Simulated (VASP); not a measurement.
Consider the following.

```
Pt16S
1.0
    5.60979     0.00000     0.00000
    0.00000     5.60979     0.00000
    0.00000     0.00000    20.11695
Pt S
16 1
Cartesian
  1.40245   1.40245   7.08344
  4.20735   1.40245   7.08344
  1.40245   4.20735   7.08344
  4.20735   4.20735   7.08344
  0.00000   0.00000   9.06679
  2.80490   0.00000   9.06679
  0.00000   2.80490   9.06679
  2.80490   2.80490   9.06679
  1.40245   1.40245  11.05016
  4.20735   1.40245  11.05016
  1.40245   4.20735  11.05016
  4.20735   4.20735  11.05016
  0.00000   0.00000  13.03351
  2.80490   0.00000  13.03351
  0.00000   2.80490  13.03351
  2.80490   2.80490  13.03351
  1.40245   0.00000  14.86257
```

All values below come from PBE GGA, VASP's PBE PAW potentials (set 64) (plane waves; VASP). Numerical set-up: PREC = Normal, EDIFF = 1E-5, 400 eV cut-off, 5×5×1 Γ-centred mesh, first-order Methfessel-Paxton smearing of 0.10 eV, potentials Pt S.

Question: The ions are relaxed in the fixed cell, with symmetry holding S above the bridge site. Predict the relaxed structure.

Answer: 
```
Pt16S
1.0
    5.60979     0.00000     0.00000
    0.00000     5.60979     0.00000
    0.00000     0.00000    20.11695
Pt S
16 1
Cartesian
  1.40245   1.38690   7.12892
  4.20735   1.38978   7.14419
  1.40245   4.22289   7.12892
  4.20735   4.22001   7.14419
  0.00003   0.00000   9.08528
  2.80486   0.00000   9.08528
  5.60965   2.80490   9.05377
  2.80504   2.80490   9.05377
  1.40245   1.39125  11.02852
  4.20735   1.38386  11.05160
  1.40245   4.21855  11.02852
  4.20735   4.22593  11.05160
  5.53171   0.00000  13.09376
  2.88298   0.00000  13.09376
  0.01002   2.80490  12.94143
  2.79488   2.80490  12.94143
  1.40245   0.00000  14.74325
```

Question: How much energy does the relaxation gain?

Answer: The energy (σ→0) changes by -16.9 meV/atom, in 11 ionic steps.

The cell is a thin slab with vacuum, built from Pt (fcc): (100) face, S adsorbed at a bridge site. Symmetry keeps S from sliding sideways, so this need not be its most stable site.
